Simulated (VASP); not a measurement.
# A slab model of 3 units of Li2O (111) on ZrC(111), part 4 of 4

Aim: model 3 units of Li2O (111) on ZrC(111) by a slab and find how far its highest filled level lies below the vacuum.

VASP 6.6.1; PBEsol; plane waves and PAW (Zr_sv, C, Li, O).

So far. Step 3 (Going on with the relaxation): The run ended after 32 ionic steps, 0.033 eV below its first step, once the forces on the free atoms met EDIFFG = -0.03.

**5. The slab in a field, field -0.1**

A field across the slab, with the atoms held, gives the electronic response: the dipole changes linearly with the field, and the energy has a linear term from the slab's own dipole and a quadratic one from its polarisability.

INCAR reads:

```
SYSTEM = Li6Zr4C3O3
PREC = Normal
ENCUT = 400
EDIFF = 1E-06
NELM = 120
ISMEAR = -1
SIGMA = 0.1
LREAL = Auto
ALGO = Fast
GGA = PS
NBANDS = 58
LORBIT = 11
LWAVE = .FALSE.
LCHARG = .FALSE.
KPAR = 4
IDIPOL = 3
LDIPOL = .TRUE.
DIPOL = 0.5 0.5 0.529
EFIELD = -0.1
LVHAR = .TRUE.
```

POSCAR reads:

```
Li6Zr4C3O3
1.0
    3.2668333300      0.0000000000      0.0000000000
   -1.6334166600      2.8291606500      0.0000000000
    0.0000000000      0.0000000000     35.4668112194
Zr C Li O
4 3 6 3
Direct
    0.6666666700      0.3333333300      0.2722232416
    0.3333333300      0.6666666700      0.3459011057
    0.0000000000      0.0000000000      0.4195484169
    0.6666666700      0.3333333300      0.4940754125
    0.0000000000      0.0000000000      0.3042313745
    0.6666666700      0.3333333300      0.3830130309
    0.3333333300      0.6666666700      0.4614924928
    0.0000000033      0.9999999967      0.5531655348
    0.3333333333      0.6666666667      0.5855333926
    0.6666666633      0.3333333367      0.6235931409
    0.0000000033      0.9999999967      0.6607518134
    0.3333333333      0.6666666667      0.6982150056
    0.6666666633      0.3333333367      0.7350734066
    0.6666666633      0.3333333367      0.5666658377
    0.3333333333      0.6666666667      0.6411413335
    0.0000000033      0.9999999967      0.7162368979
```

KPOINTS reads:

```
Automatic mesh
0
Gamma
12 12 1
0 0 0
```

PAW data sets: Zr_sv, C, Li and O (PBE family, release 64).

Run with:

```bash
$ mpirun -np 4 vasp_std
```

The program printed:

```text
[... set-up lines as in an earlier step ...]
 entering main loop
       N       E                     dE             d eps       ncg     rms          rms(c)
DAV:   1     0.654052043557E+03    0.65405E+03   -0.37565E+04  2492   0.107E+03
DAV:   2    -0.557939425157E+02   -0.70985E+03   -0.68617E+03  2670   0.336E+02
DAV:   3    -0.126334757875E+03   -0.70541E+02   -0.69707E+02  3232   0.906E+01
DAV:   4    -0.133229247971E+03   -0.68945E+01   -0.68775E+01  3904   0.235E+01
DAV:   5    -0.133689713403E+03   -0.46047E+00   -0.46041E+00  3256   0.433E+00    0.442E+01
RMM:   6    -0.244430112031E+03   -0.11074E+03   -0.20509E+02  3261   0.306E+01    0.513E+01
RMM:   7    -0.414050021126E+03   -0.16962E+03   -0.15320E+02  3318   0.293E+01    0.343E+01
RMM:   8    -0.190180258748E+03    0.22387E+03   -0.45153E+01  2852   0.175E+01    0.311E+01
RMM:   9    -0.129511823736E+03    0.60668E+02   -0.16258E+01  2944   0.966E+00    0.211E+01
RMM:  10    -0.118695671070E+03    0.10816E+02   -0.61076E+00  2937   0.698E+00    0.140E+01
RMM:  11    -0.132957211606E+03   -0.14262E+02   -0.73624E+00  3334   0.577E+00    0.134E+01
RMM:  12    -0.115176105765E+03    0.17781E+02   -0.37653E+00  3225   0.458E+00    0.607E+00
RMM:  13    -0.114882813630E+03    0.29329E+00   -0.11466E+00  3416   0.258E+00    0.544E+00
RMM:  14    -0.114175362336E+03    0.70745E+00   -0.10868E+00  3371   0.241E+00    0.374E+00
RMM:  15    -0.113848215806E+03    0.32715E+00   -0.37537E-01  3336   0.151E+00    0.313E+00
RMM:  16    -0.113353915148E+03    0.49430E+00   -0.40279E-01  3340   0.160E+00    0.849E-01
RMM:  17    -0.113280923117E+03    0.72992E-01   -0.10712E-01  3697   0.842E-01    0.814E-01
RMM:  18    -0.113215607128E+03    0.65316E-01   -0.61150E-02  3712   0.597E-01    0.423E-01
RMM:  19    -0.113184716672E+03    0.30890E-01   -0.18376E-02  3668   0.373E-01    0.225E-01
RMM:  20    -0.113163748830E+03    0.20968E-01   -0.22450E-02  3771   0.332E-01    0.233E-01
RMM:  21    -0.113160927645E+03    0.28212E-02   -0.55055E-03  3610   0.203E-01    0.226E-01
RMM:  22    -0.113160093865E+03    0.83378E-03   -0.48481E-03  3759   0.158E-01    0.762E-02
RMM:  23    -0.113162382693E+03   -0.22888E-02   -0.22151E-03  3847   0.112E-01    0.787E-02
RMM:  24    -0.113160396835E+03    0.19859E-02   -0.91489E-04  3825   0.769E-02    0.694E-02
RMM:  25    -0.113160663778E+03   -0.26694E-03   -0.63981E-04  3817   0.626E-02    0.354E-02
RMM:  26    -0.113160755377E+03   -0.91599E-04   -0.38914E-04  3779   0.485E-02    0.218E-02
RMM:  27    -0.113160903544E+03   -0.14817E-03   -0.34243E-04  3739   0.366E-02    0.197E-02
RMM:  28    -0.113160967950E+03   -0.64407E-04   -0.17668E-04  3684   0.280E-02    0.160E-02
WARNING in EDDRMM: call to ZHEGV failed, returncode =   6  3     21
RMM:  29    -0.113161033265E+03   -0.65315E-04   -0.10190E-04  3600   0.190E-02    0.126E-02
RMM:  30    -0.113161071681E+03   -0.38416E-04   -0.54074E-05  3307   0.136E-02    0.773E-03
RMM:  31    -0.113161092011E+03   -0.20330E-04   -0.32478E-05  3169   0.110E-02    0.586E-03
RMM:  32    -0.113161107084E+03   -0.15073E-04   -0.14724E-05  2951   0.886E-03    0.528E-03
WARNING in EDDRMM: call to ZHEGV failed, returncode =   6  3     48
RMM:  33    -0.113161110908E+03   -0.38240E-05   -0.11550E-05  2674   0.686E-03    0.419E-03
RMM:  34    -0.113161110904E+03    0.37871E-08   -0.55745E-06  2350   0.537E-03
   1 F= -.11316111E+03 E0= -.11306995E+03  d E =-.182315E+00
```

Wall time 65 s (4 MPI ranks of AMD EPYC 9R14 (Zen 4), shared host); peak memory 1.2 GiB; 4.2 min of CPU time.

OUTCAR, selected parts (step 5):

```text
   NELECT =      84.0000    total number of electrons

 dipolmoment           0.000000      0.000000     -0.254522 electrons x Angstroem

 E-fermi :   2.6312

 k-point     1 :       0.0000    0.0000    0.0000
  band No.  band energies     occupation
    ...
     38       0.2932      2.00000
     39       1.3021      2.00000
     40       1.3024      2.00000
     41       2.0471      1.99420
     42       2.6263      1.02461
     43       3.0669      0.02531
     44       3.5270      0.00026
     45       3.5270      0.00026
     46       3.8130      0.00001
     47       4.4881      0.00000
    ...

  Total        1.6921031      1.6921031     -2.5166405      0.0000000      0.0000000     -0.0000000
  in kB        8.2704792      8.2704791    -12.3005641      0.0000000      0.0000000     -0.0000000
  external PRESSURE =       1.4134647 kB  Pullay stress =       0.0000000 kB

 POSITION                                       TOTAL-FORCE (eV/Angst)
 -----------------------------------------------------------------------------------
      1.63342      0.94305      9.65489        -0.000000      0.000000      0.023102
     -0.00000      1.88611     12.26801         0.000000      0.000000     -0.022872
      0.00000      0.00000     14.88004         0.000000      0.000000      0.014653
      1.63342      0.94305     17.52328        -0.000000      0.000000     -0.013150
      0.00000      0.00000     10.79012         0.000000      0.000000      0.000798
      1.63342      0.94305     13.58425         0.000000     -0.000000     -0.007050
     -0.00000      1.88611     16.36767         0.000000      0.000000     -0.006443
     -1.63342      2.82916     19.61902         0.000000      0.000000      0.016791
      0.00000      1.88611     20.76700        -0.000000     -0.000000     -0.013712
      1.63342      0.94305     22.11686         0.000000      0.000000     -0.011456
     -1.63342      2.82916     23.43476        -0.000000      0.000000     -0.023187
      0.00000      1.88611     24.76346         0.000000      0.000000     -0.006361
      1.63342      0.94305     26.07071         0.000000      0.000000     -0.013366
      1.63342      0.94305     20.09783         0.000000     -0.000000      0.020820
      0.00000      1.88611     22.73924         0.000000      0.000000      0.023299
     -1.63342      2.82916     25.40264        -0.000000      0.000000      0.018135
 -----------------------------------------------------------------------------------
    total drift:                               -0.000217     -0.000210     -0.003168

  FREE ENERGIE OF THE ION-ELECTRON SYSTEM (eV)
  ---------------------------------------------------
  free  energy   TOTEN  =      -113.1611109043 eV

  energy  without entropy=     -112.9787954330  energy(sigma->0) =     -113.06995317

 vacuum level on the upper side and lower side of the slab         4.985         6.506

[... 8 parts as in an earlier step ...]

[... 9 further parts left out ...]
```

Numbers from this step:

```yaml
electronic_cycles: 34
free_energy_toten: -113.1611 eV
energy_at_zero_smearing: -113.0700 eV
fermi_energy: 2.631 eV
dipole_moment: 0, 0, -0.2545 e·Å
```

The planar average of the electrostatic potential oscillates, so the rows of the table below give means over windows of 2 Å about each position, cut where the curve ends. Its maxima inside the range that stand out by 2 % of the span (Å: eV): 6.1: 4.31, 11.3: -4.61, 13.6: -5.90, 15.9: -4.34, 18.9: -0.516, 21.5: -1.74, 24.1: -1.60. Its minima: 9.7: -17.7, 12.3: -17.3, 14.9: -17.3, 17.5: -17.4, 20.1: -8.79, 22.7: -7.72, 25.3: -7.48.

Zero at the Fermi level. Table of planar average of the electrostatic potential by height; means over each step:

```tsv
height (Å)	planar average of the electrostatic potential (eV)
0	2.46
2	3.89
4	4.14
6	4.27
8	1.13
10	-12.4
12	-11.3
14	-9.78
16	-8.77
18	-9.83
20	-5.20
22	-4.29
24	-3.18
26	-3.92
28	1.10
30	1.70
32	1.94
34	2.15
```

Energy at zero smearing: -113.06995 eV.

**6. The slab in a field, field 0.1**

INCAR: that of step 5 with these lines changed.

```diff
@@ -18,3 +18,3 @@
 DIPOL = 0.5 0.5 0.529
-EFIELD = -0.1
+EFIELD = 0.1
 LVHAR = .TRUE.
```

POSCAR is that of step 5.

KPOINTS is that of step 5.

Run with:

```bash
$ mpirun -np 4 vasp_std
```

The program printed:

```text
[... set-up lines as in an earlier step ...]
 entering main loop
       N       E                     dE             d eps       ncg     rms          rms(c)
DAV:   1     0.653564482419E+03    0.65356E+03   -0.37122E+04  2460   0.107E+03
DAV:   2    -0.581318813388E+02   -0.71170E+03   -0.68560E+03  2688   0.335E+02
DAV:   3    -0.129431754122E+03   -0.71300E+02   -0.70356E+02  3112   0.920E+01
DAV:   4    -0.136855535867E+03   -0.74238E+01   -0.74038E+01  3928   0.248E+01
DAV:   5    -0.137399308503E+03   -0.54377E+00   -0.54371E+00  3392   0.474E+00    0.429E+01
RMM:   6    -0.431495664439E+03   -0.29410E+03   -0.21497E+02  3580   0.463E+01    0.569E+01
RMM:   7    -0.241279232624E+03    0.19022E+03   -0.89322E+01  3196   0.217E+01    0.313E+01
RMM:   8    -0.231041087084E+03    0.10238E+02   -0.11146E+02  3246   0.202E+01    0.330E+01
RMM:   9    -0.133105511627E+03    0.97936E+02   -0.20390E+01  3049   0.112E+01    0.229E+01
RMM:  10    -0.124561031214E+03    0.85445E+01   -0.14899E+01  3297   0.844E+00    0.173E+01
RMM:  11    -0.125457463289E+03   -0.89643E+00   -0.12489E+01  3228   0.763E+00    0.132E+01
RMM:  12    -0.118248719703E+03    0.72087E+01   -0.51011E+00  3303   0.551E+00    0.851E+00
RMM:  13    -0.114910195726E+03    0.33385E+01   -0.26239E+00  3407   0.372E+00    0.570E+00
RMM:  14    -0.113894405245E+03    0.10158E+01   -0.11999E+00  3575   0.241E+00    0.446E+00
RMM:  15    -0.113576432699E+03    0.31797E+00   -0.33567E-01  3550   0.154E+00    0.246E+00
RMM:  16    -0.113623875265E+03   -0.47443E-01   -0.50460E-01  3561   0.195E+00    0.251E+00
RMM:  17    -0.114608613640E+03   -0.98474E+00   -0.52202E-01  3407   0.158E+00    0.441E+00
RMM:  18    -0.113561367757E+03    0.10472E+01   -0.81256E-02  3383   0.853E-01    0.276E+00
RMM:  19    -0.113261885389E+03    0.29948E+00   -0.12057E-01  3686   0.834E-01    0.139E+00
RMM:  20    -0.113205810947E+03    0.56074E-01   -0.36521E-02  3758   0.483E-01    0.120E+00
RMM:  21    -0.113207852056E+03   -0.20411E-02   -0.85251E-02  3843   0.578E-01    0.110E+00
RMM:  22    -0.113151336096E+03    0.56516E-01   -0.30625E-02  3694   0.401E-01    0.274E-01
RMM:  23    -0.113150873049E+03    0.46305E-03   -0.83162E-03  3712   0.237E-01    0.316E-01
RMM:  24    -0.113144701273E+03    0.61718E-02   -0.33602E-03  3808   0.153E-01    0.164E-01
WARNING in EDDRMM: call to ZHEGV failed, returncode =   6  3     42
RMM:  25    -0.113141006815E+03    0.36945E-02   -0.21930E-03  3849   0.118E-01    0.121E-01
RMM:  26    -0.113138979098E+03    0.20277E-02   -0.15584E-03  3748   0.983E-02    0.242E-01
RMM:  27    -0.113133819721E+03    0.51594E-02   -0.18511E-03  3865   0.997E-02    0.767E-02
RMM:  28    -0.113133985453E+03   -0.16573E-03   -0.47399E-04  3769   0.601E-02    0.105E-01
RMM:  29    -0.113133499730E+03    0.48572E-03   -0.27664E-04  3840   0.449E-02    0.342E-02
RMM:  30    -0.113133491515E+03    0.82147E-05   -0.11519E-04  3685   0.308E-02    0.183E-02
RMM:  31    -0.113133512198E+03   -0.20683E-04   -0.80637E-05  3702   0.236E-02    0.187E-02
RMM:  32    -0.113133521461E+03   -0.92633E-05   -0.82090E-05  3526   0.202E-02    0.687E-03
RMM:  33    -0.113133544073E+03   -0.22612E-04   -0.67017E-05  3383   0.157E-02    0.154E-02
RMM:  34    -0.113133544129E+03   -0.55858E-07   -0.33987E-05  3126   0.112E-02    0.995E-03
RMM:  35    -0.113133548881E+03   -0.47525E-05   -0.24026E-05  3049   0.974E-03    0.782E-03
RMM:  36    -0.113133553535E+03   -0.46538E-05   -0.17619E-05  2686   0.746E-03    0.488E-03
RMM:  37    -0.113133559114E+03   -0.55787E-05   -0.13919E-05  2524   0.627E-03    0.407E-03
RMM:  38    -0.113133561196E+03   -0.20817E-05   -0.65339E-06  2158   0.493E-03    0.356E-03
RMM:  39    -0.113133563499E+03   -0.23033E-05   -0.45591E-06  2236   0.436E-03    0.265E-03
RMM:  40    -0.113133564351E+03   -0.85180E-06   -0.13878E-06  1896   0.342E-03
   1 F= -.11313356E+03 E0= -.11304135E+03  d E =-.184435E+00
```

It took 79 s on 4 MPI ranks; peak memory 1.2 GiB; 5.2 min of CPU time.

From OUTCAR (step 6):

```text
   NELECT =      84.0000    total number of electrons

 dipolmoment           0.000000      0.000000     -0.018794 electrons x Angstroem

 E-fermi :   2.6026

 k-point     1 :       0.0000    0.0000    0.0000
  band No.  band energies     occupation
    ...
     38       0.2641      2.00000
     39       1.2724      2.00000
     40       1.2726      2.00000
     41       2.0564      1.99154
     42       2.5446      1.28216
     43       3.0401      0.02488
     44       3.4975      0.00026
     45       3.4975      0.00026
     46       3.7855      0.00001
     47       4.4579      0.00000
    ...

  Total        1.6834162      1.6834162     -2.4950118      0.0000000      0.0000000      0.0000000
  in kB        8.2280202      8.2280202    -12.1948496      0.0000000      0.0000000      0.0000000
  external PRESSURE =       1.4203969 kB  Pullay stress =       0.0000000 kB

 POSITION                                       TOTAL-FORCE (eV/Angst)
 -----------------------------------------------------------------------------------
      1.63342      0.94305      9.65489         0.000000      0.000000      0.025710
     -0.00000      1.88611     12.26801        -0.000000      0.000000     -0.024003
      0.00000      0.00000     14.88004         0.000000      0.000000      0.014636
      1.63342      0.94305     17.52328         0.000000      0.000000     -0.011110
      0.00000      0.00000     10.79012         0.000000      0.000000     -0.001400
      1.63342      0.94305     13.58425         0.000000     -0.000000     -0.005099
     -0.00000      1.88611     16.36767         0.000000     -0.000000     -0.003722
     -1.63342      2.82916     19.61902        -0.000000      0.000000      0.023931
      0.00000      1.88611     20.76700        -0.000000      0.000000      0.001942
      1.63342      0.94305     22.11686         0.000000     -0.000000      0.006229
     -1.63342      2.82916     23.43476         0.000000      0.000000     -0.006545
      0.00000      1.88611     24.76346        -0.000000      0.000000      0.009879
      1.63342      0.94305     26.07071        -0.000000     -0.000000      0.003846
      1.63342      0.94305     20.09783        -0.000000      0.000000     -0.008945
      0.00000      1.88611     22.73924         0.000000     -0.000000     -0.011891
     -1.63342      2.82916     25.40264        -0.000000      0.000000     -0.013458
 -----------------------------------------------------------------------------------
    total drift:                               -0.000216     -0.000208     -0.007152

  FREE ENERGIE OF THE ION-ELECTRON SYSTEM (eV)
  ---------------------------------------------------
  free  energy   TOTEN  =      -113.1335643506 eV

  energy  without entropy=     -112.9491295856  energy(sigma->0) =     -113.04134697

 vacuum level on the upper side and lower side of the slab         3.815         7.652

[... 8 parts as in an earlier step ...]

[... 9 further parts left out ...]
```

This step gave:

| Item | Value |
| --- | --- |
| electronic cycles | 40 |
| free energy (TOTEN) | -113.1336 eV |
| energy at zero smearing | -113.0413 eV |
| Fermi energy | 2.603 eV |
| dipole moment | 0, 0, -0.01879 e·Å |

The planar average of the electrostatic potential oscillates, so the rows of the table below give means over windows of 1 Å about each position, cut where the curve ends. Its maxima inside the range that stand out by 2 % of the span (Å: eV): 1.4: 5.05, 11.3: -4.61, 13.6: -5.90, 15.9: -4.34, 18.9: -0.516, 21.5: -1.70, 24.1: -1.51. Its minima: 9.7: -17.7, 12.3: -17.3, 14.9: -17.3, 17.5: -17.4, 20.1: -8.77, 22.7: -7.66, 25.3: -7.38.

Zero at the Fermi level. Table of planar average of the electrostatic potential by height; means over each step:

```tsv
height (Å)	planar average of the electrostatic potential (eV)
0	1.25
1	3.19
2	4.99
3	4.89
4	4.79
5	4.68
6	4.56
7	4.20
8	2.24
9	-8.81
10	-14.5
11	-6.20
12	-14.0
13	-9.33
14	-8.09
15	-15.0
16	-5.87
17	-12.5
18	-11.5
19	-1.42
20	-7.36
21	-3.25
22	-3.65
23	-6.04
24	-2.11
25	-5.22
26	-4.00
27	0.250
28	1.32
29	1.61
30	1.69
31	1.67
32	1.60
33	1.51
34	1.42
35	1.32
```

Energy at zero smearing: -113.04135 eV.

**7. Putting the energies together**

This step: slab, PBEsol; plane waves and PAW (VASP 6.6.1).

This step runs nothing: it gathers the runs above.

This step gave:

| Item | Value |
| --- | --- |
| polarisability per area of the slab or monolayer | 1.836 Å |

VASP counts both for electrons: a positive EFIELD is a field along -c, and a positive dipole, in electrons times A, points along -c. Field, by row:

```tsv
EFIELD (eV/Å)	dipole along z (e Å)	energy change (eV)
-0.1	-0.2545	-0.02024
0	-0.1382	0
0.1	-0.01879	0.008362
```

The polarisability is the slope of the dipole against the field, as a volume for each unit of area.

**8. Results**

```
work function of the slab                        : 1.74 eV
polarisability per area of the slab or monolayer : 1.84 Å
```

The work function is 1.74 eV at the upper face and 4.46 eV at the lower. The atom that ends on top (Li) moved inwards by 0.40 Å, counted from the mean of all atoms. The program warned about the flatness of the vacuum, which adds doubt to these levels. The cell in the plane was kept as given and was not relaxed here.

[Lines on the potential files, build, host, timing and source positions are cut from VASP's logs without a mark.]

[Logs are printed without paths, hosts, clocks, repeated set-up lines and the standing remarks that a program may print on its own settings, such as how far it seeks lower states.]

[Hosts, paths, dates, database ids (printed as entryN), source tags and the programs' standing remarks are cut or masked in the printed files.]

[In band tables of VASP the shares of atoms and orbitals are scaled to a sum of 1 inside the atoms' spheres.]

[Runs that stopped without an error message from VASP are left out.]
